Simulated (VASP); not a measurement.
Computed with PBE GGA, VASP's PBE PAW potentials (set 64) (plane waves; VASP).

VASP ran on this input.

INCAR:
```
SYSTEM = Ga31Sb32Si
PREC = Normal
ENCUT = 400
EDIFF = 1E-5
NELM = 100
ALGO = Fast
LREAL = Auto
LASPH = .TRUE.
ISMEAR = 0
SIGMA = 0.05
GGA = PE
LMAXMIX = 4
LWAVE = .FALSE.
LCHARG = .FALSE.
NELMIN = 4
ISYM = 0
NELECT = 258.0
IBRION = 2
ISIF = 2
NSW = 60
EDIFFG = -0.03
```

File POSCAR:
```
Ga31Sb32Si
1
   12.4495035576    -0.0000000000    -0.0000000000
   -0.0000000000    12.4495035576     0.0000000000
    0.0000000000     0.0000000000    12.4495035576
Ga Sb Si
31 32 1
Direct
  0.5000000000   0.0000000000   0.0000000000
  0.7500000000   0.2500000000   0.0000000000
  0.7500000000   0.0000000000   0.2500000000
  0.0000000000   0.0000000000   0.0000000000
  0.2500000000   0.2500000000   0.0000000000
  0.5000000000   0.5000000000   0.0000000000
  0.7500000000   0.7500000000   0.0000000000
  0.2500000000   0.0000000000   0.2500000000
  0.5000000000   0.2500000000   0.2500000000
  0.7500000000   0.5000000000   0.2500000000
  0.5000000000   0.0000000000   0.5000000000
  0.7500000000   0.2500000000   0.5000000000
  0.7500000000   0.0000000000   0.7500000000
  0.0000000000   0.5000000000   0.0000000000
  0.2500000000   0.7500000000   0.0000000000
  0.0000000000   0.2500000000   0.2500000000
  0.2500000000   0.5000000000   0.2500000000
  0.5000000000   0.7500000000   0.2500000000
  0.0000000000   0.0000000000   0.5000000000
  0.2500000000   0.2500000000   0.5000000000
  0.7500000000   0.7500000000   0.5000000000
  0.2500000000   0.0000000000   0.7500000000
  0.5000000000   0.2500000000   0.7500000000
  0.7500000000   0.5000000000   0.7500000000
  0.0000000000   0.7500000000   0.2500000000
  0.0000000000   0.5000000000   0.5000000000
  0.2500000000   0.7500000000   0.5000000000
  0.0000000000   0.2500000000   0.7500000000
  0.2500000000   0.5000000000   0.7500000000
  0.5000000000   0.7500000000   0.7500000000
  0.0000000000   0.7500000000   0.7500000000
  0.6250000000   0.1250000000   0.1250000000
  0.8750000000   0.3750000000   0.1250000000
  0.8750000000   0.1250000000   0.3750000000
  0.1250000000   0.1250000000   0.1250000000
  0.3750000000   0.3750000000   0.1250000000
  0.6250000000   0.6250000000   0.1250000000
  0.8750000000   0.8750000000   0.1250000000
  0.3750000000   0.1250000000   0.3750000000
  0.6253820000   0.3788300000   0.3782570000
  0.8750000000   0.6250000000   0.3750000000
  0.6250000000   0.1250000000   0.6250000000
  0.8750000000   0.3750000000   0.6250000000
  0.8750000000   0.1250000000   0.8750000000
  0.1250000000   0.6250000000   0.1250000000
  0.3750000000   0.8750000000   0.1250000000
  0.1250000000   0.3750000000   0.3750000000
  0.3758670000   0.6265640000   0.3753310000
  0.6250000000   0.8750000000   0.3750000000
  0.1250000000   0.1250000000   0.6250000000
  0.3759950000   0.3788390000   0.6263570000
  0.6230490000   0.6216430000   0.6264250000
  0.8750000000   0.8750000000   0.6250000000
  0.3750000000   0.1250000000   0.8750000000
  0.6250000000   0.3750000000   0.8750000000
  0.8750000000   0.6250000000   0.8750000000
  0.1250000000   0.8750000000   0.3750000000
  0.1250000000   0.6250000000   0.6250000000
  0.3750000000   0.8750000000   0.6250000000
  0.1250000000   0.3750000000   0.8750000000
  0.3750000000   0.6250000000   0.8750000000
  0.6250000000   0.8750000000   0.8750000000
  0.1250000000   0.8750000000   0.8750000000
  0.4995640000   0.4977410000   0.5031610000
```

**KPOINTS**
```
Automatic mesh
0
Gamma
1 1 1
0 0 0
```

POTCAR, in this order: Ga Sb Si (PBE.64 set). Program: vasp_gam.

The cell is charged, with a uniform compensating background. The supercell is sampled at Γ alone, which is coarse: total energies, pressure and levels can be off, energies of defects by several tenths of an eV.

### Question
What does the run give for the energy per atom (σ→0)?

### Answer

The energy per atom (σ→0) comes out as -343.8 kJ/mol of atoms.

### OSZICAR
```
...
RMM:   5    -0.228048151427E+03   -0.22467E-05   -0.29979E-05   214   0.116E-02
  12 F= -.22804815E+03 E0= -.22804778E+03  d E =-.274157E-02
       N       E                     dE             d eps       ncg     rms          rms(c)
DAV:   1    -0.228049174057E+03   -0.10249E-02   -0.49142E-02   368   0.421E-01    0.749E-02
RMM:   2    -0.228049422466E+03   -0.24841E-03   -0.29746E-03   324   0.928E-02    0.244E-02
RMM:   3    -0.228049469567E+03   -0.47101E-04   -0.48468E-04   337   0.396E-02    0.124E-02
RMM:   4    -0.228049476164E+03   -0.65968E-05   -0.84748E-05   287   0.172E-02
  13 F= -.22804948E+03 E0= -.22804910E+03  d E =-.132474E-02
```

The cell is a supercell with a defect, built from GaSb (zinc blende): Si_Ga, charge -1. The run is not spin-polarised, so no state with unpaired spins was tried.
